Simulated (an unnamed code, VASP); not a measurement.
**ZnS (honeycomb ZnS, 1 layer) in two plane-wave programs**

One calculation is typed for both programs; each brings its own data sets. How far apart do they land? The structure shown is the end of the unnamed-code relaxation below.

Program: the unnamed code. Level of theory: plane waves, with VASP 6.6.1 beside it; PBE. Results are calculated unless marked as measured.

## 1. Set-up

The cell holds 2 atoms: 1 S and 1 Zn. Its edges and angles: a = 3.888 Å, b = 3.888 Å, c = 15.000 Å, α = 90.0°, β = 90.0°, γ = 120.0°. Vacuum lies along c.

## 2. The unnamed code: relaxation, PBE

The unnamed code runs on its default PAW (the set named soft_2) files.

This run makes the geometry at which the two programs are then compared.

Contents of input.yaml:

```yaml
crystal:
  lattice:
    - [3.89, 0.0, 0.0]
    - [-1.945, 3.3688388207, 0.0]
    - [0.0, 0.0, 15.0]
  atoms:
    - { symbol: S, position: [0.6666666667, 0.3333333333, 0.5] }
    - { symbol: Zn, position: [0.3333333333, 0.6666666667, 0.5] }
kpoints:
  mp_grid: { grid: [12, 12, 1] }
hamiltonian:
  xc: pbe
scf:
  occupations: { method: fermi_dirac, width: 0.05 }
  convergence: { dr2_threshold: 1.0e-08 }
efield:
  axis: 3
  dipole_correction: true
  ramp_position: 0.97
  ramp_width: 0.04
relax:
  f_tol: 0.01
  cell: { fix: [c, alpha, beta] }
output:
  write_potential: true
  write_density: true
  volumetric_format: npy
```

The run is started by

```
> dft run input.yaml --threads 2 --pin off --max-ram 4096MiB --backend cpu --events-out ev --progress --plain --runs-dir out
```

Numbers of over 12 decimals in the logs are rounded to 6 here.

Output:

```text
Warning: relax.cell: scf.convergence.dr2_threshold = 1e-8 eV is looser than the 2e-10 eV advised for a relaxation that steers and ends on the stress (1e-10 eV for each atom of the cell: 2). What an SCF threshold leaves in a stress goes as its square root, and in the free energy as the threshold itself, and one threshold admits the most on a small cell: [figures from the program's tests cut] Set scf.convergence.dr2_threshold to 2e-10 eV or tighter. The threshold is an SCF's pass mark: one that does not reach it within its budget of iterations ends unconverged, or closes short of it on a stop that the run arms, and scf.convergence.dr2_threshold's page says what that costs each kind of run
Engine: dft, aarch64-unknown-linux-gnu
Pseudopotentials: kind: paw
Pseudopotential: S, paw, valence charge 6, recommended cutoff 420 eV (normal), S.paw
Pseudopotential: Zn, paw, valence charge 12, recommended cutoff 420 eV (normal), Zn.paw
Functional definition: PBE
  parameter kappa = 0.804
  parameter beta = 0.066725
  exchange = pbe_x(kappa = kappa, mu = beta*pi^2/3)
  correlation = pbe_c(beta = beta)
Crystal: 2 atoms, lattice volume = 196.572 Å³
Basis set: ecut = 420 eV, 3879 PW (Γ), exchange–correlation on 54×54×216 points (8 copies of the dense FFT grid, shifted against one another)
Bands: 13, of which v1, the nominal top of the filled ones, is band 9 counted from 1 (8 counted from 0)
Symmetry: 6 space group operations
k-points: 19 of 144 (time reversal used)
Non-local potential: S, projectors of the file, l = 0: 2, l = 1: 2, l = 2: 2
Non-local potential: Zn, projectors of the file, l = 0: 2, l = 1: 2, l = 2: 3, l = 3: 1
PAW form: soft (Blöchl's): semilocal exchange-correlation on the pseudo side does not see the compensation charge
PAW one-centre angular grid: S, 110 points (default); XC on 64 Gauss nodes
PAW one-centre angular grid: Zn, 590 points (default); XC on 64 Gauss nodes
Initial density: superposition of atomic densities (neutral atoms: chi_scale 0, normalization atom), corrected by the library's trained network
Initial wavefunctions: pseudopotential atomic-orbital guess
Functional: x = pbe(κ = 0.804, μ = 0.219515), c = pbe(β = 0.066725)
SCF iter   1: F=—  HF=-4222.278628 eV  |F-HF|=—  |Δ(HF+E_count)|=         —  Δρ=1.00e-3  dr2=2.24e-3  ethr=1.77e-3  p=-0.000 e·Å  D=-5.64e-5 V/Å  ΔV_dip=0.00 eV  dr2_dipole=4.20e-9  V_vac-E_F(+/−)=4.81/4.81 eV  ⟨swp⟩=6.5  Hψ=1698  notcnv=0
efield: sawtooth ramp at fractional position 0.9700 (set: `efield.ramp_position`, or a place that a band, a saddle search or an elastic batch's reference lends), width 0.0400; the density the first Hamiltonian is built on has a dipole p = -0.000 e·Å; the dipole correction subtracts the counter field D = -5.64e-5 V/Å, which shifts the + side's vacuum level by +0.00 eV against the − side's; the planar-averaged density in the ramp window peaks in size at 2.0e-5 e/Å³
preconditioner: auto → none  [insulator: Δε(μ)=2.526 eV  Ē_g=11.173 eV  σ=0.050 eV  W_gap=1.00  n_scr=8 (ndim 8)  ℏωp=11.2 eV  f_vac=0.722  D(μ)=0.00/eV (n_scr^D=0)  ε∞_Penn≈2.0]
SCF iter   2: F=—  HF=-4222.280633 eV  |F-HF|=—  |Δ(HF+E_count)|=   2.01e-3  Δρ=4.46e-4  dr2=2.88e-4  ethr=1.25e-5  p=-0.000 e·Å  D=-1.25e-5 V/Å  ΔV_dip=0.00 eV  dr2_dipole=1.31e-10  V_vac-E_F(+/−)=4.79/4.79 eV  ⟨swp⟩=2.2  Hψ=640  notcnv=0
SCF iter   3: F=—  HF=-4222.281253 eV  |F-HF|=—  |Δ(HF+E_count)|=   6.19e-4  Δρ=2.87e-4  dr2=1.12e-4  ethr=1.60e-6  p=-0.000 e·Å  D=-2.02e-5 V/Å  ΔV_dip=0.00 eV  dr2_dipole=9.35e-10  V_vac-E_F(+/−)=4.78/4.78 eV  ⟨swp⟩=2.0  Hψ=471  notcnv=0
SCF iter   4: F=—  HF=-4222.281409 eV  |F-HF|=—  |Δ(HF+E_count)|=   1.56e-4  Δρ=6.55e-5  dr2=7.30e-6  ethr=6.23e-7  p=-0.000 e·Å  D=-2.24e-6 V/Å  ΔV_dip=0.00 eV  dr2_dipole=1.65e-11  V_vac-E_F(+/−)=4.76/4.76 eV  ⟨swp⟩=2.0  Hψ=465  notcnv=0
SCF iter   5: F=—  HF=-4222.281467 eV  |F-HF|=—  |Δ(HF+E_count)|=   5.78e-5  Δρ=1.39e-5  dr2=6.20e-7  ethr=4.05e-8  p=-0.000 e·Å  D=-5.36e-6 V/Å  ΔV_dip=0.00 eV  dr2_dipole=8.90e-11  V_vac-E_F(+/−)=4.75/4.75 eV  ⟨swp⟩=2.0  Hψ=477  notcnv=0
SCF iter   6: F=—  HF=-4222.281468 eV  |F-HF|=—  |Δ(HF+E_count)|=   1.06e-6  Δρ=3.93e-6  dr2=1.72e-8  ethr=3.44e-9  p=0.000 e·Å  D=8.03e-7 V/Å  ΔV_dip=-0.00 eV  dr2_dipole=4.34e-11  V_vac-E_F(+/−)=4.75/4.75 eV  ⟨swp⟩=2.0  Hψ=402  notcnv=0
SCF iter   7: F=-4222.281468 eV  HF=-4222.281468 eV  |F-HF|=1.70e-9  |Δ(HF+E_count)|=   3.02e-8  Δρ=7.53e-7  dr2=1.97e-9  ethr=5.56e-11  p=-0.000 e·Å  D=-7.53e-6 V/Å  ΔV_dip=0.00 eV  dr2_dipole=2.45e-10  V_vac-E_F(+/−)=4.75/4.75 eV  ⟨swp⟩=8.2  Hψ=1488  notcnv=0
SCF 1 converged in 7 iterations: F = -4222.281468 eV  dr2 = 1.97e-9
  greatest PAW one-centre occupation: 0.986 electrons in one spin orbital (limit 2), on the Zn atom at site 1 (counted from 0), in its partial waves of l = 2
relax step   1: F+E_penalty+E_count = -4222.28146760 eV  Δ(F+E_penalty+E_count) = +0.000e0 eV  max|allowed force component| = 1.781e-5 eV/Å  Δτ_max = 0.0000 Å  P = -0.039 GPa  Ω = 196.572 Å³  fix = [c, alpha, beta]  reactions: c -0.000 GPa  (7 SCF iters, accepted)
[...]
relax step   2: F+E_penalty+E_count = -4222.28153447 eV  Δ(F+E_penalty+E_count) = -6.688e-5 eV  max|allowed force component| = 6.133e-7 eV/Å  Δτ_max = 0.0000 Å  P = -0.020 GPa  Ω = 196.386 Å³  energy of the carried Pulay correction = +1.502e-5 eV  fix = [c, alpha, beta]  reactions: c -0.000 GPa  (5 SCF iters, accepted)
[...]
relax step   3: F+E_penalty+E_count = -4222.28151928 eV  Δ(F+E_penalty+E_count) = +1.519e-5 eV  max|allowed force component| = 1.607e-6 eV/Å  Δτ_max = 0.0000 Å  P = -0.020 GPa  Ω = 196.386 Å³  fix = [c, alpha, beta]  reactions: c -0.000 GPa  stress off target by 3.06e-2 GPa on what of the cell is left free  SCF on the basis re-selected at this cell (its energy is not comparable with the rows above)  (3 SCF iters)
basis re-selected at this cell: Δ(F+E_penalty+E_count) = +1.519e-5 eV, ΔP = -0.000 GPa vs the last step (what re-selecting the basis moved, of the pressure what is left beyond the Pulay correction that the steps carried, after the strain that the cell walked since its last selection, with what the two solves' SCF thresholds leave and, on support functions, any second-order correction that the steps lacked; it is no m [...]
SCF converged after 3 iterations
Free energy (F): -4222.281519 eV
Harris-Foulkes:  -4222.281519 eV  (|F-HF|=8.82e-11)
Internal energy: -4222.281519 eV  (E = F + TS)
E sigma→0 (E₀):  -4222.281519 eV
Fermi energy:    -2.466858 eV
Dipole field:    D = -0.000000 V/Å  (p = -0.000000 e·Å, saw-weighted, corrected)
Work function:   Φ+ = 4.7486 eV   Φ− = 4.7486 eV
Levels:          The Fermi level and band energies are counted from a zero that moves with the ramp; work functions are not
--- Per-component energies (eV) ---
  E_band       = -159.176228
  E_kinetic    = 237.220583
  E_local      = -6347.562921  (includes V_loc(G=0)·N_el)
  E_nonlocal   = 642.031930
  E_hartree    = 2924.429064
  E_xc         = -233.642907
  E_vxc        = -138.404592  (∫ρ·V_xc dr)
  E_paw        = -2427.918700  (= ΣΔE_a)
  E_vpaw       = -401.318836  (= ΣTr[D̂ρ^β])
  E_aug_tail   = -0.000362  (compensation charges beyond the density's cutoff)
  E_efield     = 0.000000  (sawtooth field / dipole correction)
  E_vefield    = 0.000001  (∫n·V_field dr)
  E_ewald      = 983.161796
  E_smearing   = -0.000000  (= −TS)
  E_closure    = 0.000000  (closes the sum)
  Σ components = -4222.281519   (vs F -4222.281519, Δ=0.00e0)
--- Forces (eV/Å), atoms counted from 1 ---
  atom   1  S      0.00000000     0.00000000     0.00000148
  atom   2  Zn    -0.00000000    -0.00000000    -0.00000173
  max |Σ_I F_I| component: 2.52e-7 eV/Å
--- Stress (GPa, compression-positive) ---
       -0.030617       0.000000       0.000000
        0.000000      -0.030617      -0.000000
        0.000000      -0.000000      -0.000012
  P = ⅓ Tr σ = -0.0204 GPa (-0.204 kbar)
--- Band table (eV; the first three rows and the last of 19) ---
  k-point 0: bands = [... 5 lower, -9.2851, -5.3331, -3.7738, -3.7738, -1.2290, 1.7130, 1.9202, 2.9287]
  k-point 1: bands = [... 5 lower, -9.2817, -5.2629, -4.2601, -3.8950, -0.7943, 1.8166, 1.9582, 3.0024]
  k-point 2: bands = [... 5 lower, -9.2725, -5.2072, -5.0630, -4.2038, -0.0697, 2.0162, 2.0658, 3.0239]
  k-point 18: bands = [... 5 lower, -9.0085, -7.7231, -6.7540, -3.8554, 1.1258, 2.7201, 3.8894, 4.9014]
--- Relaxed structure (2 steps of the walk, 2 accepted, 1 SCFs on fresh bases) ---
  F+E_penalty+E_count = -4222.28151928 eV   max|allowed force component| = 1.607e-6 eV/Å   (the final SCF, on the basis selected at the relaxed cell)
  cell:  # Å, volume = 196.3857 Å³
    - [3.888159, 0, 0]
    - [-1.944079, 3.367244, 0]
    - [0, 0, 15.0]
  atoms:
    - { symbol: S, position: [0.666667, 0.333333, 0.500000] }
    - { symbol: Zn, position: [0.333333, 0.666667, 0.500000] }
```

It took 6.5 s on 2 threads of Arm Neoverse V2, shared host; peak memory 0.4 GiB.

## 3. VASP: single point, PBE

The same cell, functional, mesh and smearing now go to VASP, with its own data sets.

Lines of VASP's logs that name or quote its potential files are left out.

Contents of INCAR:

```
SYSTEM = ZnS
PREC = Accurate
ENCUT = 500
EDIFF = 1E-06
NELM = 120
ISMEAR = -1
SIGMA = 0.05
LREAL = .FALSE.
ALGO = Normal
GGA = PE
NBANDS = 15
LORBIT = 11
LWAVE = .FALSE.
LCHARG = .FALSE.
ISIF = 2
LDIPOL = .TRUE.
IDIPOL = 3
DIPOL = 0.5 0.5 0.5
LVHAR = .TRUE.
LASPH = .TRUE.
GGA_COMPAT = .FALSE.
EFERMI = MIDGAP
NELMDL = -8
```

Contents of POSCAR:

```
ZnS
1.0
    3.8881586053      0.0000000000      0.0000000000
   -1.9440793027      3.3672441262      0.0000000000
    0.0000000000      0.0000000000     15.0000000000
S Zn
1 1
Direct
    0.6666666667      0.3333333333      0.4999998507
    0.3333333334      0.6666666666      0.4999998507
```

Contents of KPOINTS:

```
Automatic mesh
0
Gamma
12 12 1
0 0 0
```

PAW data sets: S and Zn (PBE family, release 64).

The run is started by

```
> mpirun -np 1 vasp_std
```

Output:

```text
[banner, memory and clock lines left out]
running    1 mpi-ranks, on    1 nodes
 distrk:  each k-point on    1 cores,    1 groups
 distr:  one band on    1 cores,    1 groups

 POSCAR found type information on POSCAR S Zn
 POSCAR found :  2 types and       2 ions
 LDA part: xc-table for (Slater+PW92), standard interpolation
 POSCAR, INCAR and KPOINTS ok, starting setup
 FFT: planning ... GRIDC
 FFT: planning ... GRID_SOFT
 FFT: planning ... GRID
 WAVECAR not read
 entering main loop
       N       E                     dE             d eps       ncg     rms          rms(c)
DAV:   1     0.954665260295E+02    0.95467E+02   -0.67238E+03   570   0.890E+02
DAV:   2     0.423465310499E+01   -0.91232E+02   -0.86704E+02   697   0.200E+02
DAV:   3    -0.672788762502E+01   -0.10963E+02   -0.10881E+02   670   0.668E+01
DAV:   4    -0.701494907652E+01   -0.28706E+00   -0.28688E+00   710   0.120E+01
DAV:   5    -0.702169194745E+01   -0.67429E-02   -0.67426E-02   747   0.175E+00
DAV:   6    -0.702196961654E+01   -0.27767E-03   -0.27767E-03   745   0.362E-01
DAV:   7    -0.702198585485E+01   -0.16238E-04   -0.16238E-04   703   0.840E-02
DAV:   8    -0.702198691848E+01   -0.10636E-05   -0.10637E-05   753   0.212E-02    0.664E+00
DAV:   9    -0.641740911533E+01    0.60458E+00   -0.13824E+00   870   0.339E+01    0.513E+00
DAV:  10    -0.640145680793E+01    0.15952E-01   -0.71190E-01   675   0.582E+00    0.248E+00
DAV:  11    -0.639761396855E+01    0.38428E-02   -0.20597E-02   701   0.122E+00    0.531E-01
DAV:  12    -0.639770887062E+01   -0.94902E-04   -0.40376E-03   710   0.785E-01    0.137E-01
DAV:  13    -0.639784574374E+01   -0.13687E-03   -0.28361E-04   654   0.226E-01    0.663E-02
DAV:  14    -0.639790436701E+01   -0.58623E-04   -0.23817E-04   640   0.130E-01    0.291E-02
DAV:  15    -0.639794428028E+01   -0.39913E-04   -0.10695E-05   675   0.426E-02    0.204E-02
DAV:  16    -0.639810582401E+01   -0.16154E-03   -0.47899E-05   626   0.307E-02    0.204E-02
DAV:  17    -0.639813329535E+01   -0.27471E-04   -0.63102E-07   613   0.102E-02    0.160E-02
DAV:  18    -0.639818780462E+01   -0.54509E-04   -0.12733E-05   668   0.156E-02    0.648E-03
DAV:  19    -0.639822122396E+01   -0.33419E-04   -0.18153E-06   536   0.170E-02    0.139E-03
DAV:  20    -0.639825516958E+01   -0.33946E-04   -0.20423E-06   536   0.733E-03    0.338E-03
DAV:  21    -0.639825650268E+01   -0.13331E-05   -0.81172E-08   509   0.222E-03    0.156E-03
DAV:  22    -0.639826062838E+01   -0.41257E-05   -0.24345E-07   455   0.179E-03    0.127E-04
DAV:  23    -0.639826115558E+01   -0.52720E-06   -0.25226E-08   446   0.761E-04
   1 F= -.63982612E+01 E0= -.63982612E+01  d E =-.780401E-12
```

Parts of OUTCAR (step 3):

```text
ion  position               nearest neighbor table
   1  0.667  0.333  0.500-   2 2.24   2 2.24   2 2.24
   2  0.333  0.667  0.500-   1 2.24   1 2.24   1 2.24

  LATTYP: Found a hexagonal cell.
 ALAT       =     3.8881586053
 C/A-ratio  =     3.8578673153

 Subroutine GETGRP returns: Found 12 space group operations
 (whereof 12 operations were pure point group operations)

The static configuration has the point symmetry D_3h.

 Found     19 irreducible k-points:

   k-points           NKPTS =     19   k-points in BZ     NKDIM =     19   number of bands    NBANDS=     15

   dimension x,y,z NGX =    28 NGY =   28 NGZ =  112
   dimension x,y,z NGXF=    56 NGYF=   56 NGZF=  224

   ENCUT  =  500.0 eV  36.75 Ry    6.06 a.u.   7.09  7.09 27.35*2*pi/ulx,y,z

   NELECT =      18.0000    total number of electrons

 k-points in reciprocal lattice and weights: Automatic mesh
   0.00000000  0.00000000  0.00000000       0.007
   0.08333333  0.00000000  0.00000000       0.042
   0.16666667  0.00000000  0.00000000       0.042
   0.25000000  0.00000000  0.00000000       0.042
   0.33333333  0.00000000  0.00000000       0.042
   0.41666667  0.00000000  0.00000000       0.042
   0.50000000  0.00000000  0.00000000       0.021
   0.08333333  0.08333333  0.00000000       0.042
   0.16666667  0.08333333  0.00000000       0.083
[...]
0.33333333  0.25000000  0.00000000       0.083
   0.33333333  0.33333333  0.00000000       0.014

 dipolmoment           0.000000      0.000000      0.000024 electrons x Angstroem

 average (electrostatic) potential at core
       1 -94.5754       2 -42.6856

 E-fermi :  -3.2378

 k-point     1 :       0.0000    0.0000    0.0000
  band No.  band energies     occupation
    ...
      5     -10.1309      2.00000
      6     -10.0326      2.00000
      7      -6.0763      2.00000
      8      -4.5119      2.00000
      9      -4.5119      2.00000
     10      -1.9636      0.00000
     11       0.9809      0.00000
     12       1.1875      0.00000
     13       2.1789      0.00000
     14       2.5610      0.00000
    ...

 k-point     2 :       0.0833    0.0000    0.0000
  band No.  band energies     occupation
    ...
      5     -10.1321      2.00000
      6     -10.0292      2.00000
      7      -6.0062      2.00000
      8      -4.9986      2.00000
      9      -4.6327      2.00000
     10      -1.5282      0.00000
     11       1.0846      0.00000
     12       1.2250      0.00000
     13       2.2565      0.00000
     14       2.4645      0.00000
    ...

 k-point     3 :       0.1667    0.0000    0.0000
  band No.  band energies     occupation
    ...
      5     -10.1353      2.00000
      6     -10.0198      2.00000
      7      -5.9461      2.00000
      8      -5.8068      2.00000
      9      -4.9406      2.00000
     10      -0.8024      0.00000
     11       1.2818      0.00000
     12       1.3348      0.00000
     13       2.2990      0.00000
     14       2.6717      0.00000
    ...

  Total        0.0294125      0.0294125     -0.0114148     -0.0000000      0.0000000      0.0000000
  in kB        0.2399562      0.2399562     -0.0931256     -0.0000000      0.0000000      0.0000000
  external PRESSURE =       0.1289290 kB  Pullay stress =       0.0000000 kB

  energy-cutoff  :      500.00
  volume of cell :      196.39
      direct lattice vectors                 reciprocal lattice vectors
     3.888158605  0.000000000  0.000000000     0.257191154  0.148489382  0.000000000
    -1.944079303  3.367244126  0.000000000     0.000000000  0.296978764  0.000000000
     0.000000000  0.000000000 15.000000000     0.000000000  0.000000000  0.066666667

 POSITION                                       TOTAL-FORCE (eV/Angst)
 -----------------------------------------------------------------------------------
      1.94408      1.12241      7.50000        -0.000000      0.000000      0.000000
      0.00000      2.24483      7.50000         0.000000      0.000000      0.000000
 -----------------------------------------------------------------------------------
    total drift:                               -0.000002      0.000001      0.003998

  FREE ENERGIE OF THE ION-ELECTRON SYSTEM (eV)
  ---------------------------------------------------
  free  energy   TOTEN  =        -6.3982611556 eV

  energy  without entropy=       -6.3982611556  energy(sigma->0) =       -6.39826116

 vacuum level on the upper side and lower side of the slab         1.542         1.542

 total charge
# of ion       s       p       d       tot
------------------------------------------
    1        1.306   2.445   0.000   3.751
    2        0.552   0.457   9.792  10.801
--------------------------------------------------
tot          1.858   2.902   9.792  14.552

[... 3 further parts left out ...]
```

## 4. Side by side

Known differences besides the potentials themselves: the cutoff is 420 eV in the unnamed code and 500 eV in VASP; the unnamed code's pressure holds a Pulay correction, VASP's none. Total energies have different zeros and are not compared.

Compared:

```
              quantity  unnamed  VASP  difference
        pressure (GPa)   -0.02   0.01       -0.03
gap on the k mesh (eV)   2.545  2.548      -0.004
```

A gap on the mesh is an upper bound, since the band edges may lie between its points. Where the cell holds vacuum, a pressure given here is an average over it and none of the material.

## 5. Outcome

| Quantity | Value |
| --- | --- |
| difference in gap on the k mesh (single point, PBE) | -0.0035 eV |

The difference in gap on the k mesh is -0.0035 eV (single point, PBE), within the 0.08 eV picked in this series as the mark of a large difference. How closely two codes agree says nothing of how well the functional describes the real material.

[Lines on the potential files, build, host, timing and source positions are cut from VASP's logs without a mark.]

[Logs are printed without paths, hosts, clocks, repeated set-up lines and the standing remarks that a program may print on its own settings, such as how far it seeks lower states.]

[Hosts, paths, dates, database ids (printed as entryN), source tags and the programs' standing remarks are cut or masked in the printed files.]

[VASP runs that did not converge can be left out without a line of their own.]
